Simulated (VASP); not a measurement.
Collinear spin orders of Fe (space group Im-3m), each at the geometry relaxed in the ferromagnetic state (one order's cell is shown).

Here is the system:

```yaml
crystal:
  lattice:
    - [-1.41545, 1.41545, 1.41545]
    - [1.41545, -1.41545, 1.41545]
    - [1.41545, 1.41545, -1.41545]
  atoms:
    - { symbol: Fe, position: [0.00000, 0.00000, 0.00000] }
```

Level of theory: PBE GGA, VASP's PBE PAW potentials (set 64) (plane waves; VASP). Settings: 400 eV cut-off, 18×18×18 Γ-centred mesh, Gaussian smearing of 0.050 eV, potentials Fe.

The cells have different k-meshes, which leaves a few meV/atom of noise. The run has a spin-polarised start.

Question: Which of these orders lies lowest, and by how much: moments alternating along all three axes; ferromagnetic; moments alternating along a1 (doubled cell)?

Answer: The order «ferromagnetic» lies lowest, by 217.4 meV/atom.
```tsv
order	energy over the lowest (meV/atom)	largest site moment (μB)
moments alternating along all three axes	451.5	1.48
ferromagnetic	0.0	2.17
moments alternating along a1 (doubled cell)	217.4	1.94
```

The structure comes from a computed database's Fe entry (Im-3m); how it stands against other phases isn't given here. It was relaxed first.
